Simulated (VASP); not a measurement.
Data:

```
CELL_PARAMETERS angstrom
      0.00000     5.97810     5.97810
      5.97810     0.00000     5.97810
      5.97810     5.97810     0.00000
ATOMIC_POSITIONS crystal
  Cs 0.25000 0.25000 0.25000
  Cs 0.75000 0.75000 0.75000
  Sn 0.00000 0.00000 0.00000
  I  0.24495 0.75505 0.75505
  I  0.75505 0.24495 0.24495
  I  0.75505 0.24495 0.75505
  I  0.24495 0.75505 0.24495
  I  0.75505 0.75505 0.24495
  I  0.24495 0.24495 0.75505
```

The numbers are results of LDA (Ceperley-Alder, Perdew-Zunger), VASP's LDA PAW potentials (set 64) (plane waves; VASP 6.6.1), not measurements. Settings: 300 eV cut-off, 3×3×3 Γ-centred mesh, Gaussian smearing of 0.050 eV, potentials Cs_sv Sn_d I.

At this cut-off the stress carries a Pulay error, which pulls relaxed volumes low.

### Question
Give the stress tensor in GPa (positive for a compressed cell).

### Answer

```
-2.18   0.00   0.00
 0.00  -2.18   0.00
 0.00   0.00  -2.18
```
The pressure is its mean diagonal, -2.18 GPa.

The structure comes from a computed database's Cs2SnI6 entry; how it stands against other phases isn't given here. The cell was not relaxed at this level. The k-mesh is coarse (spacing up to 0.30 per Å, 2π included), so the numbers may not be converged in it.
